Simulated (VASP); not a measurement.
Method: AM05 GGA, VASP's PBE PAW potentials (set 64) (plane waves; VASP 6.6.1).

VASP input:

POSCAR:
```
Na2S
1
    0.0000000000     3.2700000000     3.2700000000
    3.2700000000     0.0000000000     3.2700000000
    3.2700000000     3.2700000000     0.0000000000
Na S
2 1
Direct
  0.2500000000   0.2500000000   0.2500000000
  0.7500000000   0.7500000000   0.7500000000
  0.0000000000   0.0000000000   0.0000000000
```

### KPOINTS
```
K-points
0
G
 5 5 5
```

INCAR:
```
# general
SYSTEM = Na2S
PREC   = Accurate
ENCUT  = 520
LREAL  = .FALSE.
LASPH  = .TRUE.

# electronic loop
EDIFF  = 1E-6
NELM   = 100
ALGO   = Normal

# smearing
ISMEAR = 0
SIGMA  = 0.05

# functional
GGA    = AM

# ions
IBRION = 2
NSW    = 60
ISIF   = 3
EDIFFG = -0.02

# output
LWAVE  = .FALSE.
LCHARG = .FALSE.
```

POTCAR, in this order: Na_pv S (PBE.64 set). Program: vasp_std.

Q: What will the output report for the number of irreducible k-points (NKPTS), largest plane-wave count, number of space-group operations, FFT grid (NGX, NGY, NGZ)?

A: 
```
Property                                       Value
--------------------------------------  ------------
number of irreducible k-points (NKPTS)            10
largest plane-wave count                        1901
number of space-group operations                  48
FFT grid (NGX, NGY, NGZ)                36 × 36 × 36
```

The compound is Na2S in the antifluorite structure. This run relaxes it. Symmetry was kept, so distortions that lower it aren't found.
